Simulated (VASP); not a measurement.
# AlGaP2 (an interface model) in VASP: further runs, part 2 of 2

VASP 6.6.1. Earlier steps stand in the parts before.

## (3) Electrostatic potential, LDA

This run uses another cell than the first one, of 20.09 Å³/atom, 0.986 times its volume.

INCAR

```
SYSTEM = AlGaP2
PREC = Accurate
ENCUT = 520
EDIFF = 1E-7
ISMEAR = 0
SIGMA = 0.05
LREAL = .FALSE.
LASPH = .TRUE.
NELM = 60
ALGO = Normal
ISIF = 2
LWAVE = .FALSE.
LCHARG = .TRUE.
LVHAR = .TRUE.
KPAR = 8
```

KPOINTS

```
Automatic mesh
0
G
  6 4 1
  0 0 0
```

POSCAR

```
AlGaP2                                  
1.0
    3.8624266839      0.0000000000      0.0000000000
    0.0000000000      5.4622962000      0.0000000000
    0.0000000000      0.0000000000     30.4743312615
  Al              P               Ga            
     8    16     8
Direct
     0.0000000000000000    0.9988753747376413    0.0000756744170489
     0.5000000000000000    0.4992218930970583    0.0627700973774106
     0.0000000000000000    0.9992919383503654    0.1255528964637114
     0.5000000000000000    0.4992847652282352    0.1883072136007367
     0.0000000000000000    0.9992788078785700    0.2510782985110458
     0.5000000000000000    0.4992974033727066    0.3138441221809409
     0.0000000000000000    0.9993273477812427    0.3766729599199824
     0.5000000000000000    0.4990826670004740    0.4394792409324198
     0.0000000000000000    0.2506887990265540    0.0628018469370050
     0.5000000000000000    0.7504933560771909    0.0000295601092606
     0.0000000000000000    0.2507293725905506    0.1883131378451466
     0.5000000000000000    0.7507813897105653    0.1255330795522761
     0.0000000000000000    0.2507764026807271    0.3138616151956221
     0.5000000000000000    0.7507276838586361    0.2510724872883039
     0.0000000000000000    0.2502384043195860    0.4395387827625780
     0.5000000000000000    0.7506176781939732    0.3766325599250748
     0.0000000000000000    0.2513334943012075    0.5643513014523530
     0.5000000000000000    0.7515648941725902    0.5021143919692490
     0.0000000000000000    0.2511880812914157    0.6888307652826524
     0.5000000000000000    0.7511372277192383    0.6266182061893960
     0.0000000000000000    0.2511323793216506    0.8132831577284266
     0.5000000000000000    0.7511877983385582    0.7510804642981841
     0.0000000000000000    0.2518282302907998    0.9376169300367320
     0.5000000000000000    0.7513872245232326    0.8755091410432132
     0.0000000000000000    0.9989965999506576    0.5021474001573778
     0.5000000000000000    0.4988748968198276    0.5643822972719376
     0.0000000000000000    0.9987567921574928    0.6265877079546656
     0.5000000000000000    0.4987920456130065    0.6888439217468897
     0.0000000000000000    0.9987979274395640    0.7510689857709936
     0.5000000000000000    0.4987531733442460    0.8133133141100023
     0.0000000000000000    0.9987716978371246    0.8754756504648162
     0.5000000000000000    0.4987842529753115    0.9375962355045474
```

Potentials or basis: VASP PAW LDA potentials, release 64 (Al, P, Ga_d).

On the command line:

```sh
cat potpaw_LDA.64/Al/POTCAR potpaw_LDA.64/P/POTCAR potpaw_LDA.64/Ga_d/POTCAR > POTCAR
mpirun -np 8 vasp_std > vasp.out
```

OUTCAR:

```text
SYSTEM = AlGaP2
   PREC = Accurate
   ENCUT = 520
   EDIFF = 1E-7
   ISMEAR = 0
   LREAL = .FALSE.
   LASPH = .TRUE.
   NELM = 60
   ISIF = 2

 ion  position               nearest neighbor table
   1  0.000  0.999  0.000-  23 2.35   9 2.35  10 2.36  10 2.36
   2  0.500  0.499  0.063-  10 2.35  12 2.36   9 2.36   9 2.36
   3  0.000  0.999  0.126-   9 2.35  11 2.35  12 2.36  12 2.36
   4  0.500  0.499  0.188-  14 2.35  12 2.36  11 2.36  11 2.36
   5  0.000  0.999  0.251-  11 2.35  13 2.36  14 2.36  14 2.36
   6  0.500  0.499  0.314-  14 2.35  16 2.35  13 2.36  13 2.36
[... 24 lines left out ...]
  31  0.000  0.999  0.875-  21 2.34  23 2.34  24 2.36  24 2.36
  32  0.500  0.499  0.938-  24 2.34  10 2.35  23 2.36  23 2.36

  LATTYP: Found a simple orthorhombic cell.
 ALAT       =     3.8624266839
 B/A-ratio  =     1.4142135624
 C/A-ratio  =     7.8899442645

  Lattice vectors:

 A1 = (   3.8624266839,   0.0000000000,   0.0000000000)
 A2 = (   0.0000000000,   5.4622962000,   0.0000000000)
 A3 = (   0.0000000000,   0.0000000000,  30.4743312615)

Analysis of symmetry for initial positions (statically):
=====================================================================
 Subroutine PRICEL returns:
 Original cell was already a primitive cell.

 Routine SETGRP: Setting up the symmetry group for a
 simple orthorhombic supercell.

 Subroutine GETGRP returns: Found  2 space group operations
 (whereof  2 operations were pure point group operations)
 out of a pool of  8 trial point group operations.

The static configuration has the point symmetry C_1h.

Analysis of symmetry for dynamics (positions and initial velocities):
=====================================================================
 Subroutine PRICEL returns:
 Original cell was already a primitive cell.

[... 176 lines left out ...]
  Fermi-wavevector in a.u.,A,eV,Ry     =   1.123844  2.123757 17.184504  1.263025
  Thomas-Fermi vector in A             =   2.260513
   LORBIT       =      0    0 simple, 1 ext, 2 COOP (PROOUT), +10 PAW based schemes
   GGA     = CA    functional components
   LHFCALC =     F    Hartree Fock is set to
   AEXX    =    0.0000 exact exchange contribution
   IVDW    =     0    specifies the selected vdW correction
   LEPSILON=     F    determine dielectric tensor
   LRPA    =     F    only Hartree local field effects (RPA)
 non-spin polarized calculation
 Gauss-broadening in eV      SIGMA  =   0.05
  energy-cutoff  :      520.00
  volume of cell :      642.94
 maximum number of plane-waves:     17382
 NGX is ok and might be reduce to    30
   NGX = 15   NGY = 21   NGZ =113

 number of electron     207.9999986 magnetization

 Free energy of the ion-electron system (eV)
  ---------------------------------------------------
  ext. energy  EPLUGINS =         0.00000000
  ---------------------------------------------------
  free energy    TOTEN  =      -174.79630449 eV

  energy without entropy =     -174.79630449  energy(sigma->0) =     -174.79630449

 E-fermi :   4.9791     XC(G=0):  -9.8469

 val. band max:        4.7332836551   @ k =   0.0000   0.0000   0.0000
 cond. band min:       5.9000095699   @ k =   0.5000   0.0000   0.0000
 fundamental gap:      1.1667259148
 Fermi energy:         4.9790724034

 k-point     1 :       0.0000    0.0000    0.0000
  band No.  band energies     occupation
      1     -10.0132      2.00000
      2     -10.0057      2.00000
      3      -9.9933      2.00000
      4      -9.9794      2.00000
      5      -9.9626      2.00000
      6      -9.9476      2.00000
[... 1417 lines left out ...]
    115       8.3832      0.00000
    116       8.3840      0.00000
 [bands above 116 left out]

------------------------ aborting loop because EDIFF is reached ----------------------------------------

  FORCE on cell =-STRESS in cart. coord.  units (eV):
  Direction    XX          YY          ZZ          XY          YZ          ZX
  --------------------------------------------------------------------------------------
  -------------------------------------------------------------------------------------
  Total       -7.1241515     -5.9447509      0.0171287      0.0000000      0.0038426      0.0000000
  in kB      -17.7530940    -14.8140759      0.0426839      0.0000000      0.0095757      0.0000000
  external PRESSURE =     -10.8414953 kB  Pullay stress =       0.0000000 kB

 VOLUME and BASIS-vectors are now :
 -----------------------------------------------------------------------------
  energy-cutoff  :      520.00
  volume of cell :      642.94
      direct lattice vectors                 reciprocal lattice vectors
     3.862426684  0.000000000  0.000000000     0.258904591  0.000000000  0.000000000
     0.000000000  5.462296200  0.000000000     0.000000000  0.183073192  0.000000000
     0.000000000  0.000000000 30.474331262     0.000000000  0.000000000  0.032814502

 POSITION                                       TOTAL-FORCE (eV/Angst)
 -----------------------------------------------------------------------------------
      0.00000      5.45615      0.00231         0.000000     -0.002020     -0.003372
      1.93121      2.72690      1.91288         0.000000     -0.002886      0.001651
      0.00000      5.45843      3.82614         0.000000     -0.001894      0.003315
      1.93121      2.72724      5.73854         0.000000     -0.000775     -0.000253
      0.00000      5.45836      7.65144         0.000000     -0.000444      0.003090
      1.93121      2.72731      9.56419         0.000000     -0.000243      0.002028
[... 24 lines left out ...]
      0.00000      5.45559     26.67953         0.000000      0.001627     -0.006854
      1.93121      2.72451     28.57262         0.000000      0.000401     -0.015857
 -----------------------------------------------------------------------------------
    total drift:                                0.000000     -0.004143      0.000007

  FREE ENERGIE OF THE ION-ELECTRON SYSTEM (eV)
  ---------------------------------------------------
  free  energy   TOTEN  =      -174.7963044857 eV

  energy  without entropy=     -174.7963044857  energy(sigma->0) =     -174.79630449
```

OSZICAR:

```text
N       E                     dE             d eps       ncg     rms          rms(c)
DAV:   1     0.221350502853E+04    0.22135E+04   -0.80196E+04  3012   0.199E+03
DAV:   2     0.314250618407E+03   -0.18993E+04   -0.18434E+04  3240   0.577E+02
DAV:   3    -0.132719293162E+03   -0.44697E+03   -0.41791E+03  3832   0.200E+02
DAV:   4    -0.177492278957E+03   -0.44773E+02   -0.44060E+02  3632   0.605E+01
DAV:   5    -0.180834203820E+03   -0.33419E+01   -0.33245E+01  4680   0.182E+01    0.182E+01
DAV:   6    -0.175677124399E+03    0.51571E+01   -0.97517E+00  4064   0.153E+01    0.112E+01
DAV:   7    -0.174902583945E+03    0.77454E+00   -0.72705E+00  3680   0.612E+00    0.366E+00
DAV:   8    -0.174795285402E+03    0.10730E+00   -0.88834E-01  3716   0.541E+00    0.161E+00
DAV:   9    -0.174796204274E+03   -0.91887E-03   -0.14931E-01  3936   0.325E+00    0.540E-01
DAV:  10    -0.174795509461E+03    0.69481E-03   -0.16631E-02  3656   0.148E+00    0.169E-01
DAV:  11    -0.174796242840E+03   -0.73338E-03   -0.70257E-03  4024   0.364E-01    0.105E-01
DAV:  12    -0.174796280583E+03   -0.37743E-04   -0.80352E-04  4060   0.293E-01    0.587E-02
DAV:  13    -0.174796291642E+03   -0.11059E-04   -0.24317E-04  4216   0.299E-01    0.169E-02
DAV:  14    -0.174796299076E+03   -0.74340E-05   -0.13169E-04  4428   0.137E-01    0.133E-02
DAV:  15    -0.174796304222E+03   -0.51460E-05   -0.56779E-05  4040   0.297E-02    0.809E-03
DAV:  16    -0.174796304402E+03   -0.18017E-06   -0.48702E-06  4116   0.212E-02    0.495E-03
DAV:  17    -0.174796304419E+03   -0.17058E-07   -0.17604E-06  2920   0.186E-02    0.110E-03
DAV:  18    -0.174796304486E+03   -0.66539E-07   -0.77509E-07  2740   0.620E-03
   1 F= -.17479630E+03 E0= -.17479630E+03  d E =-.376322E-13
```

stdout:

```text
POSCAR found type information on POSCAR AlP Ga
 POSCAR found :  3 types and      32 ions
 scaLAPACK will be used
 -----------------------------------------------------------------------------
|                                                                             |
|           W    W    AA    RRRRR   N    N  II  N    N   GGGG   !!!           |
|           W    W   A  A   R    R  NN   N  II  NN   N  G    G  !!!           |
[... 25 lines left out ...]

 LDA part: xc-table for (Slater(with rela. corr.)+CA(PZ))
 , standard interpolation
 POSCAR, INCAR and KPOINTS ok, starting setup
 FFT: planning ... GRIDC
 FFT: planning ... GRID_SOFT
 FFT: planning ... GRID
 WAVECAR not read
 entering main loop
```

It took 5.2 min on 8 MPI ranks of Intel Xeon 6975P-C (Granite Rapids), shared host; peak memory 0.93 GiB.

What came out:

```
Free energy            : -174.7963 eV
Pressure               : -1.1 GPa
Largest force          : 0.016 eV/Å
Band gap on the k mesh : 1.17 eV, indirect (least direct gap 1.18 eV)
```

Forces in eV/Å, atoms in the order of the input:
```
Al   0.000 -0.002 -0.003
Al   0.000 -0.003  0.002
Al   0.000 -0.002  0.003
Al   0.000 -0.001  0.000
Al   0.000  0.000  0.003
Al   0.000  0.000  0.002
Al   0.000 -0.002  0.009
Al   0.000 -0.005  0.011
P    0.000 -0.001  0.003
P    0.000 -0.005 -0.006
P    0.000  0.002  0.002
P    0.000  0.002  0.001
P    0.000  0.000  0.006
P    0.000  0.002  0.000
P    0.000 -0.001  0.012
P    0.000 -0.002  0.009
P    0.000  0.005  0.000
P    0.000  0.006  0.003
P    0.000  0.000 -0.003
P    0.000  0.001 -0.001
P    0.000  0.002 -0.005
P    0.000  0.000  0.000
P    0.000  0.002 -0.009
P    0.000  0.007 -0.012
Ga   0.000 -0.002  0.009
Ga   0.000  0.002 -0.003
Ga   0.000 -0.001 -0.004
Ga   0.000 -0.002  0.001
Ga   0.000 -0.002 -0.004
Ga   0.000 -0.002 -0.001
Ga   0.000  0.002 -0.007
Ga   0.000  0.000 -0.016
```

Stress tensor (GPa, compression positive):
```
-1.78  0.00  0.00
 0.00 -1.48  0.00
 0.00  0.00  0.00
```

Levels at points of the mesh, in eV from the valence-band top:
| k point | band 100 | band 101 | band 102 | band 103 | band 104 | band 105 | band 106 | band 107 | band 108 | band 109 |
| --- | --- | --- | --- | --- | --- | --- | --- | --- | --- | --- |
| (0.00, 0.00, 0.00) | -0.32 | -0.13 | -0.09 | -0.04 | 0.00 | 1.18 | 1.52 | 1.61 | 1.92 | 1.95 |
| (0.50, 0.00, 0.00) | -1.70 | -1.69 | -1.69 | -1.10 | -1.10 | 1.17 | 1.17 | 1.61 | 1.61 | 1.74 |
| (0.00, 0.50, 0.00) | -1.23 | -1.15 | -1.14 | -1.11 | -1.11 | 1.72 | 1.72 | 2.12 | 2.12 | 2.30 |
| (0.50, 0.50, 0.00) | -1.32 | -1.12 | -1.12 | -1.02 | -1.02 | 1.95 | 1.95 | 2.68 | 2.68 | 2.80 |
